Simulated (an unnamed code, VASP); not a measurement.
**Cross-check of CF between VASP and the unnamed code**

Aim: how closely do two programs agree when they are given the same cell, functional and k mesh? The cell is taken from a series of runs on this material, whose earlier steps may have relaxed, scaled, displaced or heated it; both programs get it as it stands.

Calculated with unnamed-code development build; plane waves, with VASP 6.6.1 beside it; HSE06.

## 1. Starting point

The cell holds 4 atoms: 2 C and 2 F. Its edges and angles: a = 2.599 Å, b = 2.599 Å, c = 29.700 Å, α = 90.0°, β = 90.0°, γ = 120.0°. Vacuum lies along c.

## 2. The unnamed code: single point, HSE06

The unnamed code runs on its PAW soft_1 files.

A single point takes one fixed geometry, so differences don't come from the geometry; what else differs is listed under the comparison.

input.yaml

```yaml
crystal:
  lattice:
    - [2.598697462, 0.0, 0.0]
    - [-1.299348731, 2.2505380188, 0.0]
    - [0.0, 0.0, 29.7]
  atoms:
    - { symbol: C, position: [0.3333333333, 0.6666666667, 0.5082782884] }
    - { symbol: C, position: [0.6666666667, 0.3333333333, 0.4917217116] }
    - { symbol: F, position: [0.3333333333, 0.6666666667, 0.5544905264] }
    - { symbol: F, position: [0.6666666667, 0.3333333333, 0.4455094736] }
  periodic: [true, true, false]
kpoints:
  mp_grid: { grid: [6, 6, 1] }
  band_path:
    path: [[0.0, 0.0, 0.0], [0.5, 0.0, 0.0], [0.3333333333, 0.3333333333, 0.0]]
    npoints: 1
hamiltonian:
  xc: hse06
  pseudopotentials: { kind: paw, paw: { folder: soft_1 } }
scf:
  occupations: { method: fixed }
  n_bands: 16
output:
  eigenvalues: true
```

Launch:

```bash
$ dft run input.yaml --threads 4 --pin off --max-ram 17510MiB --backend cpu --events-out ev --progress --plain --runs-dir out
```

Numbers of over 12 decimals in the logs are rounded to 6 here.

The program printed:

```text
Engine: dft (development build), aarch64-unknown-linux-gnu
Pseudopotentials: kind: paw
Pseudopotential: C, paw, valence charge 4, recommended cutoff 420 eV (normal), soft_1/C.paw
Pseudopotential: F, paw, valence charge 7, recommended cutoff 420 eV (normal), soft_1/F.paw
Functional definition: HSE06
  parameter a = 0.25
  parameter omega = 0.11/bohr
  exchange = pbe_x - a*pbe_x_sr(omega) + a*exact_x_sr(omega)
  correlation = pbe_c
davidson cushion auto → on  (no smearing: the cushion is to keep the highest requested band from converging to the state above it; pin scf.eigensolver.cushion to override)
Crystal: 4 atoms, lattice volume = 173.699 Å³
Basis set: ecut = 420 eV, 3501 PW (Γ)
Bands: 16, of which v1, the nominal top of the filled ones, is band 11 counted from 1 (10 counted from 0)
Symmetry: 12 space group operations
Space group: P-3m1 (ITA 164), of the structure as read, at distance tolerance 5.6e-5 Å
k-points: 7 of 36
Non-local potential: C, projectors of the file, l = 0: 2, l = 1: 2, l = 2: 1
Non-local potential: F, projectors of the file, l = 0: 2, l = 1: 2, l = 2: 1
PAW form: soft (Blöchl's): semilocal exchange-correlation on the pseudo side does not see the compensation charge
PAW frozen core: C, regenerated for the run's functional, and the local potential with it (the file was generated under x = pbe(κ = 0.804, μ = 0.219515), c = pbe(β = 0.066725))
PAW frozen core: F, regenerated for the run's functional, and the local potential with it (the file was generated under x = pbe(κ = 0.804, μ = 0.219515), c = pbe(β = 0.066725))
PAW one-centre angular grid: C, 110 points (default); XC on 64 Gauss nodes
PAW one-centre angular grid: F, 110 points (default); XC on 64 Gauss nodes
Initial density: superposition of atomic densities (neutral atoms: chi_scale 0, normalization atom)
Initial wavefunctions: pseudopotential atomic-orbital guess
Functional: x = pbe(κ = 0.804, μ = 0.219515), c = pbe(β = 0.066725), warm-up for x = pbe(κ = 0.804, μ = 0.219515) + 0.25 (exact − pbe) at short range (hse, ω = 0.207870 Å⁻¹), c = pbe(β = 0.066725); HSE06 as pw.x's `hse` composes it (authors' and Libxc's form: `xc: wpbeh`)
iter 1 solved again at ethr=1.17e-2 eV; its pass at ethr=1.00e-1 eV (dr2=2.57e0 eV) is discarded
SCF iter   1: F=—  HF=-2117.072951 eV  |F-HF|=—  |Δ(HF+E_count)|=         —  Δρ=5.70e-2  dr2=2.57e0  ethr=1.17e-2  ⟨swp⟩=6.1  Hψ=699  notcnv=0
preconditioner: auto → none  [insulator: Δε(μ)=3.713 eV  Ē_g=19.324 eV  n_scr=18 (ndim 8)  ℏωp=13.2 eV  f_vac=0.794]
SCF iter   2: F=—  HF=-2116.427206 eV  |F-HF|=—  |Δ(HF+E_count)|=   6.46e-1  Δρ=2.75e-2  dr2=5.39e-1  ethr=1.17e-2  ⟨swp⟩=3.0  Hψ=277  notcnv=0
SCF iter   3: F=—  HF=-2116.351947 eV  |F-HF|=—  |Δ(HF+E_count)|=   7.53e-2  Δρ=1.20e-2  dr2=1.72e-1  ethr=2.45e-3  ⟨swp⟩=4.6  Hψ=339  notcnv=0  defer=4
iter 4 solved again at ethr=1.18e-5 eV; its pass at ethr=7.80e-4 eV (dr2=2.59e-3 eV) is discarded
SCF iter   4: F=—  HF=-2116.318081 eV  |F-HF|=—  |Δ(HF+E_count)|=   3.39e-2  Δρ=2.32e-3  dr2=3.03e-3  ethr=1.18e-5  ⟨swp⟩=5.1  Hψ=688  notcnv=0  defer=3
SCF iter   5: F=—  HF=-2116.318254 eV  |F-HF|=—  |Δ(HF+E_count)|=   1.72e-4  Δρ=3.27e-4  dr2=1.15e-4  ethr=1.18e-5  ⟨swp⟩=3.3  Hψ=288  notcnv=0  defer=2
SCF iter   6: F=-2116.318245 eV  HF=-2116.318248 eV  |F-HF|=3.49e-6  |Δ(HF+E_count)|=   5.41e-6  Δρ=1.18e-4  dr2=9.44e-6  ethr=5.22e-7  ⟨swp⟩=4.6  Hψ=356  notcnv=0  defer=1
SCF 1 stopped early in 6 iterations: F = -2116.318245 eV  dr2 = 9.44e-6
  greatest PAW one-centre occupation: 0.934 electrons in one spin orbital (limit 2), on the F atom at site 3 (counted from 0), in its partial waves of l = 0
Initial density: handed on by an earlier stage of this run
Initial wavefunctions: those handed on with the density
Functional: x = pbe(κ = 0.804, μ = 0.219515) + 0.25 (exact − pbe) at short range (hse, ω = 0.207870 Å⁻¹), c = pbe(β = 0.066725); HSE06 as pw.x's `hse` composes it (authors' and Libxc's form: `xc: wpbeh`)
Exchange kernel: α = 0.2500, screened, ω = 0.2079 Å⁻¹, Wigner–Seitz truncation, v(0) = 1033.6683 eV·Å³, q-mesh 6×6×1, nearest image of the exchange supercell L = 15.59 Å, pair-density grid 15×15×150, without the augmentation charges, whose exchange is taken in its separable form by FFT convolution over the k-point mesh (sized by the pseudopotential files, none under that of scf.exx.ecutfock_ratio: 2, 16×16×200 at the most), smooth part of the exact exchange by density-matrix convolution
Frozen-core exchange: fock
iter 1 solved again at ethr=1.42e-4 eV; its pass at ethr=1.00e-1 eV (dr2=3.13e-2 eV) is discarded
SCF iter   1: F=—  HF=-2115.970530 eV  |F-HF|=—  |Δ(HF+E_count)|=         —  Δρ=5.03e-3  dr2=4.23e-2  ethr=1.42e-4  ⟨swp⟩=10.0  Hψ=704  notcnv=0
preconditioner: auto → none  [insulator: Δε(μ)=4.844 eV  Ē_g=21.687 eV  n_scr=18 (ndim 8)  ℏωp=13.2 eV  f_vac=0.800]
[...]
SCF iter   4: F=-2115.955168 eV  HF=-2115.955181 eV  |F-HF|=1.32e-5  |Δ(HF+E_count)|=   3.30e-4  Δρ=2.19e-4  dr2=2.57e-5  ethr=3.55e-6  ⟨swp⟩=3.3  Hψ=276  notcnv=0  defer=1
SCF 2 stopped early in 4 iterations: F = -2115.955168 eV  dr2 = 2.57e-5
  greatest PAW one-centre occupation: 0.936 electrons in one spin orbital (limit 2), on the F atom at site 3 (counted from 0), in its partial waves of l = 0
hybrid outer 1: dexx = +6.113e-3 eV
Exchange kernel: α = 0.2500, screened, ω = 0.2079 Å⁻¹, Wigner–Seitz truncation, v(0) = 1033.6683 eV·Å³, q-mesh 6×6×1, nearest image of the exchange supercell L = 15.59 Å, pair-density grid 15×15×150, without the augmentation charges, whose exchange is taken in its separable form by FFT convolution over the k-point mesh (sized by the pseudopotential files, none under that of scf.exx.ecutfock_ratio: 2, 16×16×200 at the most), smooth part of the exact exchange by density-matrix convolution
Frozen-core exchange: fock
SCF iter   1: F=—  HF=-2115.961867 eV  |F-HF|=—  |Δ(HF+E_count)|=         —  Δρ=5.40e-4  dr2=2.85e-4  ethr=5.56e-6  ⟨swp⟩=5.6  Hψ=399  notcnv=0
preconditioner: auto → none  [insulator: Δε(μ)=4.942 eV  Ē_g=21.624 eV  n_scr=18 (ndim 8)  ℏωp=13.2 eV  f_vac=0.800]
SCF iter   2: F=—  HF=-2115.961793 eV  |F-HF|=—  |Δ(HF+E_count)|=   7.39e-5  Δρ=3.30e-4  dr2=5.85e-5  ethr=1.29e-6  ⟨swp⟩=3.9  Hψ=319  notcnv=0  defer=1
SCF iter   3: F=—  HF=-2115.961777 eV  |F-HF|=—  |Δ(HF+E_count)|=   1.61e-5  Δρ=1.30e-4  dr2=1.09e-5  ethr=2.66e-7  ⟨swp⟩=3.6  Hψ=306  notcnv=0
SCF iter   4: F=—  HF=-2115.961774 eV  |F-HF|=—  |Δ(HF+E_count)|=   2.57e-6  Δρ=5.78e-5  dr2=2.24e-6  ethr=4.95e-8  ⟨swp⟩=2.7  Hψ=259  notcnv=0  defer=1
iter 5 solved again at ethr=5.44e-10 eV; its pass at ethr=1.02e-8 eV (dr2=1.20e-7 eV) is discarded
SCF iter   5: F=-2115.961774 eV  HF=-2115.961774 eV  |F-HF|=4.70e-8  |Δ(HF+E_count)|=   6.30e-7  Δρ=1.16e-5  dr2=9.68e-8  ethr=5.44e-10  ⟨swp⟩=3.6  Hψ=592  notcnv=0  defer=1
eigensolver tolerance schedule: the retry pair's looser diagonalisation over-reported the residual by 0.24 of it (diagonalisation noise at 0.25 of the residual, at the tolerance the schedule requests for it); recorded, not acted on — ethr = c·dr2/N_el stays at c = 1.0e-1
SCF 3 converged in 5 iterations: F = -2115.961774 eV  dr2 = 9.68e-8
hybrid outer 2: dexx = +5.062e-5 eV
Exchange kernel: α = 0.2500, screened, ω = 0.2079 Å⁻¹, Wigner–Seitz truncation, v(0) = 1033.6683 eV·Å³, q-mesh 6×6×1, nearest image of the exchange supercell L = 15.59 Å, pair-density grid 15×15×150, without the augmentation charges, whose exchange is taken in its separable form by FFT convolution over the k-point mesh (sized by the pseudopotential files, none under that of scf.exx.ecutfock_ratio: 2, 16×16×200 at the most), smooth part of the exact exchange by density-matrix convolution
Frozen-core exchange: fock
SCF iter   1: F=—  HF=-2115.961831 eV  |F-HF|=—  |Δ(HF+E_count)|=         —  Δρ=4.57e-5  dr2=1.50e-6  ethr=4.60e-8  ⟨swp⟩=6.7  Hψ=412  notcnv=0
preconditioner: auto → none  [insulator: Δε(μ)=4.948 eV  Ē_g=21.617 eV  n_scr=18 (ndim 8)  ℏωp=13.2 eV  f_vac=0.800]
SCF iter   2: F=—  HF=-2115.961830 eV  |F-HF|=—  |Δ(HF+E_count)|=   3.74e-7  Δρ=2.47e-5  dr2=2.89e-7  ethr=6.81e-9  ⟨swp⟩=3.3  Hψ=289  notcnv=0  defer=1
SCF iter   3: F=-2115.961830 eV  HF=-2115.961830 eV  |F-HF|=3.07e-8  |Δ(HF+E_count)|=   6.61e-8  Δρ=9.14e-6  dr2=5.95e-8  ethr=1.32e-9  ⟨swp⟩=3.4  Hψ=297  notcnv=0  defer=1
SCF 4 converged in 3 iterations: F = -2115.961830 eV  dr2 = 5.95e-8
hybrid outer 3: dexx = +7.773e-7 eV, Δε = 1.57e-3 eV (about 2.22e-4 eV left of the loop's levels)
NSCF: frozen V_eff on 3 k-points
hybrid SCF converged: 3 outer / 12 inner (+6 warm-up), |dexx| = 7.77e-7 eV, tail = 1.10e-7 eV
Stability not checked: this state was not tested for a lower state beside it, because the functional holds exact exchange (a hybrid, or Hartree-Fock), whose exchange loop this test does not read (fock_operator; see scf.lower_state_search)
Free energy (F): -2115.961831 eV
Frozen-core exchange: fock
Harris-Foulkes:  -2115.961831 eV  (|F-HF|=3.07e-8)
Internal energy: -2115.961831 eV  (E = F + TS)
E sigma→0 (E₀):  -2115.961831 eV
Fermi energy:    -8.911895 eV
--- Per-component energies (eV) ---
  E_band       = -429.072567
  E_kinetic    = 571.336493
  E_local      = -45173.022125  (includes V_loc(G=0)·N_el)
  E_nonlocal   = 215.987587
  E_hartree    = 22237.594707
  E_xc         = -198.252710
  E_vxc        = -248.310910  (∫ρ·V_xc dr)
  E_exx        = -70.687328  (= α·E_x^exact, valence–valence)
  E_paw        = -586.530448  (= ΣΔE_a)
  E_vpaw       = -128.880880  (= ΣTr[D̂ρ^β])
  E_aug_tail   = 0.001437  (compensation charges beyond the density's cutoff)
  E_ewald      = 20887.709619
  E_core_change = -0.099063  (= ΣΔE_core)
  E_smearing   = -0.000000  (= −TS)
  E_closure    = 0.000000  (closes the sum)
  Σ components = -2115.961831   (vs F -2115.961831, Δ=4.55e-13)
--- Band table (eV; the first three rows and the last of 7) ---
  k-point 0: bands = [... 7 lower, -12.7245, -12.7245, -8.9119, -8.9119, -3.9633, -0.1668, -0.0740, 0.3275, ... 1 higher]
  k-point 1: bands = [... 7 lower, -13.1476, -12.8415, -10.6107, -9.5593, -2.8494, 0.3578, 0.6573, 0.8981, ... 1 higher]
  k-point 2: bands = [... 7 lower, -13.8031, -13.1006, -12.7990, -10.3825, -1.9718, 1.2326, 2.6987, 3.2169, ... 1 higher]
  k-point 6: bands = [... 7 lower, -14.7456, -13.1932, -13.1932, -12.4691, 2.2911, 2.2911, 4.0477, 5.9264, ... 1 higher]
  the weakly bound empty levels are not read free of the cell's end (exact_exchange)
fft plans: ranked — 6 lengths (probe disabled); 26 noted on the structural route
```

The job ended after 30 s (4 threads of Arm Neoverse V1, shared host; peak memory 1.4 GiB).

Reading the cycles: dr2 is the Hartree energy of the density residual (eV), the measure of convergence; HF is the Harris–Foulkes estimate of the energy, which meets the free energy F at convergence.

## 3. VASP: single point, HSE06

The same cell, functional and mesh now go to VASP, with its own data sets.

Lines of VASP's logs that name or quote its potential files are left out.

The run reads the wave functions of an earlier VASP run, which isn't shown here.

INCAR

```
SYSTEM = CF
PREC = Accurate
ENCUT = 520
EDIFF = 1E-06
NELM = 100
ISMEAR = 0
SIGMA = 0.01
LREAL = .FALSE.
ALGO = Normal
LHFCALC = .TRUE.
AEXX = 0.25
GGA = PE
HFSCREEN = 0.208
LASPH = .TRUE.
NBANDS = 17
PRECFOCK = Fast
LORBIT = 11
LWAVE = .FALSE.
LCHARG = .FALSE.
KPAR = 4
NCORE = 2
ISIF = 2
LDIPOL = .TRUE.
IDIPOL = 3
DIPOL = 0.5 0.5 0.5
LVHAR = .TRUE.
```

POSCAR

```
CF
1.0
    2.5986974620      0.0000000000      0.0000000000
   -1.2993487310      2.2505380188      0.0000000000
    0.0000000000      0.0000000000     29.7000000000
C F
2 2
Direct
    0.3333333333      0.6666666667      0.5082782884
    0.6666666667      0.3333333333      0.4917217116
    0.3333333333      0.6666666667      0.5544905264
    0.6666666667      0.3333333333      0.4455094736
```

KPOINTS

```
Automatic mesh
0
Gamma
6 6 1
0 0 0
```

The projector-augmented-wave data sets are C and F (PBE family, release 64).

Launch:

```bash
$ mpirun -np 8 vasp_std
```

The program printed:

```text
[banner, memory and clock lines left out]
running    8 mpi-ranks, on    1 nodes
 distrk:  each k-point on    2 cores,    4 groups
 distr:  one band on    2 cores,    1 groups

 POSCAR found type information on POSCAR C F
 POSCAR found :  2 types and       4 ions
 LDA part: xc-table for (Slater+PW92), standard interpolation
 found WAVECAR, reading the header
 POSCAR, INCAR and KPOINTS ok, starting setup
 FFT: planning ... GRIDC
 FFT: planning ... GRID_SOFT
 FFT: planning ... GRID
 reading WAVECAR
 the WAVECAR file was read successfully
 initial charge from wavefunction
 entering main loop
       N       E                     dE             d eps       ncg     rms          rms(c)
DAV:   1    -0.311490322328E+02   -0.31149E+02   -0.62681E-01   326   0.965E+00    0.693E-01
DAV:   2    -0.311510329580E+02   -0.20007E-02   -0.73256E-02   285   0.252E+00    0.572E-01
DAV:   3    -0.311479293777E+02    0.31036E-02   -0.10643E-02   326   0.119E+00    0.358E-01
DAV:   4    -0.311479745069E+02   -0.45129E-04   -0.29520E-03   303   0.467E-01    0.204E-01
DAV:   5    -0.311478502680E+02    0.12424E-03   -0.26585E-04   310   0.158E-01    0.108E-01
DAV:   6    -0.311478359135E+02    0.14355E-04   -0.74919E-05   311   0.832E-02    0.573E-02
DAV:   7    -0.311478382519E+02   -0.23384E-05   -0.42990E-06   311   0.274E-02    0.338E-02
DAV:   8    -0.311478428153E+02   -0.45634E-05   -0.31663E-06   319   0.212E-02    0.197E-02
DAV:   9    -0.311478473885E+02   -0.45732E-05   -0.12321E-06   261   0.117E-02    0.114E-02
DAV:  10    -0.311478506812E+02   -0.32928E-05   -0.30040E-07   280   0.560E-03    0.661E-03
DAV:  11    -0.311478533084E+02   -0.26271E-05   -0.14897E-07   269   0.381E-03    0.395E-03
DAV:  12    -0.311478551331E+02   -0.18247E-05   -0.96221E-08   263   0.278E-03    0.246E-03
DAV:  13    -0.311478563391E+02   -0.12060E-05   -0.55840E-08   253   0.202E-03    0.165E-03
DAV:  14    -0.311478574590E+02   -0.11199E-05   -0.44696E-08   262   0.159E-03    0.122E-03
DAV:  15    -0.311478581615E+02   -0.70245E-06   -0.30877E-08   260   0.122E-03
   1 F= -.31147858E+02 E0= -.31147858E+02  d E =-.209022E-71
```

From OUTCAR (step 3):

```text
ion  position               nearest neighbor table
   1  0.333  0.667  0.508-   3 1.37   2 1.58   2 1.58   2 1.58
   2  0.667  0.333  0.492-   4 1.37   1 1.58   1 1.58   1 1.58
   3  0.333  0.667  0.554-   1 1.37
   4  0.667  0.333  0.446-   2 1.37

  LATTYP: Found a hexagonal cell.
 ALAT       =     2.5986974620
 C/A-ratio  =    11.4288024806

 Subroutine GETGRP returns: Found 12 space group operations
 (whereof 12 operations were pure point group operations)

The static configuration has the point symmetry D_3d.

 Found      7 irreducible k-points:

   k-points           NKPTS =      7   k-points in BZ     NKDIM =     36   number of bands    NBANDS=     17

   dimension x,y,z NGX =    20 NGY =   20 NGZ =  224
   dimension x,y,z NGXF=    40 NGYF=   40 NGZF=  448

   ENCUT  =  520.0 eV  38.22 Ry    6.18 a.u.   4.83  4.83 55.22*2*pi/ulx,y,z

   NELECT =      22.0000    total number of electrons

 k-points in reciprocal lattice and weights: Automatic mesh
   0.00000000  0.00000000  0.00000000       0.028
   0.16666667  0.00000000  0.00000000       0.167
   0.33333333 -0.00000000  0.00000000       0.167
   0.50000000  0.00000000  0.00000000       0.083
   0.16666667  0.16666667  0.00000000       0.167
   0.33333333  0.16666667  0.00000000       0.333
   0.33333333  0.33333333  0.00000000       0.056

  exchange ACFDT corr.  =         0.00000000  see jH, gK, PRB 81, 115126

 dipolmoment           0.000000      0.000000     -0.000000 electrons x Angstroem

 average (electrostatic) potential at core
       1 -58.4008       2 -58.4008       3 -78.4781       4 -78.4781

 E-fermi :  -6.9196

 k-point     1 :       0.0000    0.0000    0.0000
  band No.  band energies     occupation
    ...
      7     -11.8348      2.00000
      8     -10.8144      2.00000
      9     -10.8144      2.00000
     10      -7.0449      2.00000
     11      -7.0449      2.00000
     12      -2.1366      0.00000
     13       1.8654      0.00000
     14       1.9827      0.00000
     15       2.1160      0.00000
     16       2.1689      0.00000
    ...

 k-point     2 :       0.1667    0.0000    0.0000
  band No.  band energies     occupation
    ...
      7     -12.3430      2.00000
      8     -11.2344      2.00000
      9     -10.9313      2.00000
     10      -8.7299      2.00000
     11      -7.6856      2.00000
     12      -1.0210      0.00000
     13       2.2603      0.00000
     14       2.6855      0.00000
     15       2.8890      0.00000
     16       2.9544      0.00000
    ...

 k-point     3 :       0.3333   -0.0000    0.0000
  band No.  band energies     occupation
    ...
      7     -13.2661      2.00000
      8     -11.8872      2.00000
      9     -11.1907      2.00000
     10     -10.9011      2.00000
     11      -8.4984      2.00000
     12      -0.1406      0.00000
     13       3.0865      0.00000
     14       4.6561      0.00000
     15       5.2676      0.00000
     16       5.3227      0.00000
    ...

  Total       -0.7959928     -0.7959928     -1.4603249      0.0000000      0.0000000     -0.0000000
  in kB       -7.3421152     -7.3421152    -13.4698122      0.0000000      0.0000000     -0.0000000
  external PRESSURE =      -9.3846809 kB  Pullay stress =       0.0000000 kB

  energy-cutoff  :      520.00
  volume of cell :      173.70
      direct lattice vectors                 reciprocal lattice vectors
     2.598697462  0.000000000  0.000000000     0.384808164  0.222169097  0.000000000
    -1.299348731  2.250538019  0.000000000     0.000000000  0.444338195  0.000000000
     0.000000000  0.000000000 29.700000000     0.000000000  0.000000000  0.033670034

 POSITION                                       TOTAL-FORCE (eV/Angst)
 -----------------------------------------------------------------------------------
     -0.00000      1.50036     15.09587         0.000000      0.000000     -0.013993
      1.29935      0.75018     14.60413        -0.000000      0.000000      0.013993
     -0.00000      1.50036     16.46837         0.000000     -0.000000     -0.411148
      1.29935      0.75018     13.23163        -0.000000      0.000000      0.411148
 -----------------------------------------------------------------------------------
    total drift:                               -0.000000      0.000000     -0.000001

  FREE ENERGIE OF THE ION-ELECTRON SYSTEM (eV)
  ---------------------------------------------------
  free  energy   TOTEN  =       -31.1478581615 eV

  energy  without entropy=      -31.1478581615  energy(sigma->0) =      -31.14785816

 vacuum level on the upper side and lower side of the slab         1.938         1.938

 total charge
# of ion       s       p       d       tot
------------------------------------------
    1        0.828   1.620   0.000   2.449
    2        0.828   1.620   0.000   2.449
    3        1.761   4.394   0.000   6.155
    4        1.761   4.394   0.000   6.155
--------------------------------------------------
tot          5.178  12.030   0.000  17.208

[... 3 further parts left out ...]
```

The k-mesh is coarse for exact exchange; levels may shift by about 0.1 eV on a finer one.

## 4. Comparison

Known differences besides the potentials themselves: exact exchange at q = 0 is treated differently, which shows on coarse meshes; VASP keeps PBE cores, the unnamed code makes them for the functional; fixed occupations in the unnamed code, narrow Gaussian smearing in VASP; the unnamed code cuts the interaction across the vacuum, VASP repeats the sheet with a dipole correction (LDIPOL); the cutoff is 420 eV in the unnamed code and 520 eV in VASP; VASP takes a coarser grid for exact exchange (PRECFOCK = Fast). Total energies have different zeros and are not compared.

Compared:

```
              quantity  unnamed  VASP  difference
gap on the k mesh (eV)   4.949  4.908      +0.040
```

A gap on the mesh is an upper bound, since the band edges may lie between its points. Where the cell holds vacuum, a pressure given here is an average over it and none of the material.

## 5. What came out

- difference in gap on the k mesh (single point, HSE06): 0.040 eV

The difference in gap on the k mesh is 0.040 eV (single point, HSE06), within the 0.08 eV picked in this series as the mark of a large difference. How closely two codes agree says nothing of how well the functional describes the real material.

[Lines on the potential files, build, host, timing and source positions are cut from VASP's logs without a mark.]

[Logs are printed without paths, hosts, clocks, repeated set-up lines and the standing remarks that a program may print on its own settings, such as how far it seeks lower states.]

[Hosts, paths, dates, database ids (printed as entryN), source tags and the programs' standing remarks are cut or masked in the printed files.]

[VASP runs that did not converge can be left out without a line of their own.]
